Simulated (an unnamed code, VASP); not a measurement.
# GaP in two plane-wave programs, part 3 of 3

Wanted: the spread between two codes on one cell, functional and k mesh. The cell is taken from a series of runs on this material, whose earlier steps may have relaxed, scaled, displaced or heated it; both programs get it as it stands.

VASP 6.6.1 and the unnamed code.

So far: Starting point; the unnamed code: zone-centre phonons, LDA; VASP: zone-centre phonons, LDA; Side by side.

### 6. VASP: zone-centre phonons, LDA

Level of this step: LDA; plane waves and PAW (Ga_d, P) (VASP).

The same cell, functional (in two slightly different forms) and mesh now go to VASP, with its own data sets and cutoff.

Input file INCAR:

```
SYSTEM = GaP
PREC = Accurate
ENCUT = 500
EDIFF = 1E-08
NELM = 120
ISMEAR = 0
SIGMA = 0.01
LREAL = .FALSE.
ALGO = Normal
GGA = PW92
NBANDS = 15
LORBIT = 11
LWAVE = .FALSE.
LCHARG = .FALSE.
ISIF = 2
IBRION = 8
LASPH = .TRUE.
GGA_COMPAT = .FALSE.
EFERMI = MIDGAP
NELMDL = -8
KPAR = 2
```

Input file POSCAR:

```
GaP
1.0
    3.8265854245      0.0000000000      0.0000000000
   -1.9132927123      3.3801985912      0.0000000000
    0.0000000000      0.0000000000     24.6000000000
Ga P
1 1
Direct
    0.3343800679      0.6687601358      0.4125712688
    0.6656199321      0.3312398642      0.4004368613
```

Input file KPOINTS:

```
Automatic mesh
0
Gamma
9 9 1
0 0 0
```

PAW data sets: Ga_d and P (LDA family, release 64).

Launch:

```console
$ mpirun -np 2 vasp_std
```

Numbers of over 12 decimals in the logs are rounded to 6 here.

What it wrote:

```text
[banner, memory and clock lines left out]
running    2 mpi-ranks, on    1 nodes
[...]
[... a notice as in an earlier step ...]

 LDA part: xc-table for (Slater(with rela. corr.)+PW92), standard interpolation
 POSCAR, INCAR and KPOINTS ok, starting setup
[...]
entering main loop
       N       E                     dE             d eps       ncg     rms          rms(c)
DAV:   1     0.799739233180E+02    0.79974E+02   -0.71170E+03   886   0.858E+02
DAV:   2    -0.118691993994E+01   -0.81161E+02   -0.77029E+02   927   0.176E+02
DAV:   3    -0.945436339116E+01   -0.82674E+01   -0.82157E+01   967   0.577E+01
DAV:   4    -0.983187217660E+01   -0.37751E+00   -0.37718E+00  1092   0.139E+01
[...]
DAV:  28    -0.930232325043E+01   -0.40498E-07   -0.64193E-10   725   0.113E-04    0.227E-05
DAV:  29    -0.930232327517E+01   -0.24738E-07   -0.34326E-10   676   0.811E-05    0.211E-05
DAV:  30    -0.930232327865E+01   -0.34806E-08    0.13198E-11   753   0.561E-05
   1 F= -.93023233E+01 E0= -.93023233E+01  d E =0.000000E+00
[...]
RMM:  12    -0.488178259763E-01    0.40178E-07   -0.14777E-09  1569   0.928E-05    0.103E-05
RMM:  13    -0.488178589574E-01   -0.32981E-07   -0.22387E-09  1569   0.549E-05    0.302E-06
RMM:  14    -0.488178639624E-01   -0.50050E-08   -0.19688E-09  1514   0.348E-05    0.204E-06
 first order change of Fermi-energy  -0.12822E-01
 force on displaced ion       2 direction 2 :   0.000 -13.987  -0.048
 Linear response progress:
  Degree of freedom:   6/  6
       N       E                     dE             d eps       ncg     rms          rms(c)
RMM:   1    -0.676128232782E-01   -0.67613E-01    0.40390E-02  1623   0.130E+00
RMM:   2    -0.677968849035E-01   -0.18406E-03   -0.38354E-03  1425   0.374E-01    0.497E-02
RMM:   3    -0.678863375451E-01   -0.89453E-04   -0.33280E-04  1520   0.120E-01    0.350E-02
RMM:   4    -0.679222477388E-01   -0.35910E-04   -0.35667E-05  1623   0.412E-02    0.234E-02
[...]
RMM:  13    -0.679287508877E-01    0.46291E-07   -0.81743E-09  1529   0.171E-04    0.490E-05
RMM:  14    -0.679288062421E-01   -0.55354E-07   -0.61988E-09  1587   0.138E-04    0.214E-05
RMM:  15    -0.679288085087E-01   -0.22666E-08   -0.14555E-09  1552   0.734E-05    0.340E-05
 first order change of Fermi-energy  -0.43515E+00
 force on displaced ion       2 direction 3 :   0.000  -0.045  -0.855
 Linear response finished
```

From OUTCAR (step 6):

```text
  Total       -0.3606976     -1.1013656     -0.0049386      0.0000000      0.0000249     -0.0000000
  in kB       -1.8162061     -5.5456612     -0.0248673      0.0000000      0.0001253     -0.0000000
  external PRESSURE =      -2.4622449 kB  Pullay stress =       0.0000000 kB

 POSITION                                       TOTAL-FORCE (eV/Angst)
 -----------------------------------------------------------------------------------
     -0.00000      2.26054     10.14925        -0.000000      0.000259      0.002795
      1.91329      1.11966      9.85075         0.000000     -0.000259     -0.002795
 -----------------------------------------------------------------------------------
    total drift:                               -0.000000      0.000912      0.000127

[... 1 part as in an earlier step ...]

[... 1 further part left out ...]
```

### 7. Side by side

Compared:

```
             quantity  unnamed  VASP  difference
optical mode 1 (cm⁻¹)   104.2  103.4     +0.81 %
optical mode 2 (cm⁻¹)   421.9  420.8     +0.27 %
optical mode 3 (cm⁻¹)   426.0  425.2     +0.20 %
```

Modes are paired by rising frequency and degeneracy, not by their patterns, so a pair may still set unlike modes beside each other.

### 8. VASP: zone-centre phonons, LDA

Second derivatives magnify differences that forces hide, and they need a tight electronic threshold. The cell compared in this pair holds 321.31 Å³, against 318.19 Å³ for the pair before.

INCAR is that of step 6.

Input file POSCAR:

```
GaP
1.0
    3.9413829872      0.0000000000      0.0000000000
   -1.9706914936      3.3139201874      0.0000000000
    0.0000000000      0.0000000000     24.6000000000
Ga P
1 1
Direct
    0.3317353584      0.6634707167      0.4121428596
    0.6682646417      0.3365292833      0.4008652705
```

KPOINTS is that of step 6.

Launch:

```console
$ mpirun -np 2 vasp_std
```

What it wrote:

```text
[... set-up lines as in an earlier step ...]
 entering main loop
       N       E                     dE             d eps       ncg     rms          rms(c)
DAV:   1     0.789426480634E+02    0.78943E+02   -0.71076E+03   894   0.852E+02
DAV:   2    -0.128592797428E+01   -0.80229E+02   -0.76812E+02   913   0.174E+02
DAV:   3    -0.942272505825E+01   -0.81368E+01   -0.80846E+01   968   0.573E+01
DAV:   4    -0.981338412148E+01   -0.39066E+00   -0.39022E+00  1157   0.136E+01
[...]
DAV:  28    -0.928913191688E+01   -0.31940E-07   -0.44799E-10   739   0.114E-04    0.200E-05
DAV:  29    -0.928913193557E+01   -0.18697E-07   -0.26674E-10   655   0.739E-05    0.333E-05
DAV:  30    -0.928913193812E+01   -0.25470E-08    0.24231E-11   767   0.473E-05
   1 F= -.92891319E+01 E0= -.92891319E+01  d E =0.000000E+00
 Linear response reoptimize wavefunctions to high precision
DAV:   1    -0.928913194035E+01   -0.22337E-08    0.27986E-11   676   0.334E-05
DAV:   2    -0.928913194037E+01   -0.20918E-10    0.65496E-11   802   0.210E-05
 Linear response DOF=           6
 Linear response progress:
[...]
RMM:  12    -0.485058215759E-01    0.24404E-07   -0.36925E-09  1574   0.988E-05    0.199E-05
RMM:  13    -0.485058344033E-01   -0.12827E-07   -0.38014E-09  1608   0.598E-05    0.666E-06
RMM:  14    -0.485058367564E-01   -0.23531E-08   -0.30635E-09  1506   0.428E-05    0.360E-06
 first order change of Fermi-energy  -0.71259E-02
 force on displaced ion       2 direction 2 :   0.000 -13.934   0.059
 Linear response progress:
  Degree of freedom:   6/  6
       N       E                     dE             d eps       ncg     rms          rms(c)
RMM:   1    -0.674334487655E-01   -0.67433E-01    0.40349E-02  1623   0.128E+00
RMM:   2    -0.676373061274E-01   -0.20386E-03   -0.37788E-03  1402   0.368E-01    0.487E-02
RMM:   3    -0.677321517937E-01   -0.94846E-04   -0.32823E-04  1521   0.118E-01    0.346E-02
RMM:   4    -0.677722718626E-01   -0.40120E-04   -0.33882E-05  1615   0.403E-02    0.232E-02
[...]
RMM:  13    -0.677813099190E-01    0.45662E-07   -0.11995E-08  1531   0.178E-04    0.472E-05
RMM:  14    -0.677813553229E-01   -0.45404E-07   -0.98901E-09  1570   0.150E-04    0.261E-05
RMM:  15    -0.677813490977E-01    0.62252E-08   -0.49259E-09  1504   0.787E-05    0.328E-05
 first order change of Fermi-energy  -0.43057E+00
 force on displaced ion       2 direction 3 :   0.000   0.061  -0.738
 Linear response finished
```

From OUTCAR (step 8):

```text
  Total       -1.6283574     -0.5510193     -0.0049745      0.0000000      0.0003665      0.0000000
  in kB       -8.1195978     -2.7475877     -0.0248046      0.0000000      0.0018276      0.0000000
  external PRESSURE =      -3.6306634 kB  Pullay stress =       0.0000000 kB

 POSITION                                       TOTAL-FORCE (eV/Angst)
 -----------------------------------------------------------------------------------
      0.00000      2.19869     10.13871         0.000000      0.001071      0.003251
      1.97069      1.11523      9.86129         0.000000     -0.001071     -0.003251
 -----------------------------------------------------------------------------------
    total drift:                                0.000042      0.000430     -0.000151

[... 1 part as in an earlier step ...]

[... 1 further part left out ...]
```

### 9. The unnamed code: zone-centre phonons, LDA

The same cell, functional (in two slightly different forms) and mesh now go to the unnamed code, which takes its cutoff from its data sets.

The cell is taken from a series of runs on this material, whose earlier steps may have relaxed, scaled, displaced or heated it; both programs get it as it stands.

Input file input.yaml:

```yaml
crystal:
  lattice:
    - [3.9413829872, 0.0, 0.0]
    - [-1.9706914936, 3.3139201874, 0.0]
    - [0.0, 0.0, 24.6]
  atoms:
    - { symbol: Ga, position: [0.3317353584, 0.6634707167, 0.4121428596] }
    - { symbol: P, position: [0.6682646416, 0.3365292833, 0.4008652705] }
  periodic: [true, true, false]
kpoints:
  mp_grid: { grid: [9, 9, 1] }
hamiltonian:
  xc: lda
  pseudopotentials: { kind: paw, paw: { folder: soft_1 }, xc_functional: pbe }
scf:
  occupations: { method: fixed }
output:
  eigenvalues: true
phonons:
  method: dfpt
```

Launch:

```console
$ dft run input.yaml --threads 4 --pin off --max-ram 16384MiB --backend cpu --events-out ev --progress --plain --runs-dir out
```

What it wrote:

```text
[...]
Crystal: 2 atoms, lattice volume = 321.311 Å³
Basis set: ecut = 420 eV, 6343 PW (Γ), exchange–correlation on 54×54×360 points (8 copies of the dense FFT grid, shifted against one another)
Bands: 13, of which v1, the nominal top of the filled ones, is band 9 counted from 1 (8 counted from 0)
Symmetry: 2 space group operations
k-points: 25 of 81 (time reversal used)
[...]
k-point 2: bands = [... 5 lower, -16.2292, -9.0748, -7.2401, -7.0986, -3.1408, -1.3935 (-1.3935°), -0.2075, 0.3408]
  k-point 24: bands = [... 5 lower, -15.4064, -11.0802, -8.4773, -6.3581, -2.5721, -0.7212, 0.0891, 0.7188]
  ° read free of the cell's end (the report's vacuum.weakly_bound_levels)
[...]
ASR residual: 1.420e-4 → 0.000e0 eV/Å²; symmetrization residual: 3.187e-6 eV/Å²
  ASR residual per site (eV/Å²): 1.42e-4 7.54e-5
  Γ frequencies (cm⁻¹): 0.00 0.00 0.00 96.94 413.18 421.10
[...]
[key lines of the parts left out:]
SCF converged after 10 iterations
Free energy (F): -4432.609145 eV
Fermi energy:    -5.551681 eV
```

It took 19 s on 4 threads of Arm Neoverse V2, shared host; peak memory 0.76 GiB.

### 10. Side by side

The two programs side by side:

```
             quantity  unnamed  VASP  difference
optical mode 1 (cm⁻¹)    96.9   96.1     +0.83 %
optical mode 2 (cm⁻¹)   413.2  412.5     +0.15 %
optical mode 3 (cm⁻¹)   421.1  420.5     +0.15 %
```

Modes are paired by rising frequency and degeneracy, not by their patterns, so a pair may still set unlike modes beside each other.

### 11. Outcome

| Property | Result |
| --- | --- |
| r.m.s. difference of the optical zone-centre modes, each program's sorted by frequency (zone-centre phonons, LDA) | 0.95 cm⁻¹ |
| difference in optical mode 1 (zone-centre phonons, LDA) | +0.8 % |
| r.m.s. difference of the optical zone-centre modes, each program's sorted by frequency (zone-centre phonons, LDA) | 0.94 cm⁻¹ |
| r.m.s. difference of the optical zone-centre modes, each program's sorted by frequency (zone-centre phonons, LDA) | 0.69 cm⁻¹ |

In words: The r.m.s. difference of the optical zone-centre modes, each program's sorted by frequency is 0.95 cm⁻¹ (zone-centre phonons, LDA). Among the rows given in per cent, the largest difference of the zone-centre phonons, LDA pair is in optical mode 1, +0.8 %. Such differences can come from data sets, numerical settings and the points named under the comparisons, not from the functional's error against experiment.

[Lines on the potential files, build, host, timing and source positions are cut from VASP's logs without a mark.]

[Logs are printed without paths, hosts, clocks, repeated set-up lines and the standing remarks that a program may print on its own settings, such as how far it seeks lower states.]

[Hosts, paths, dates, database ids (printed as entryN), source tags and the programs' standing remarks are cut or masked in the printed files.]
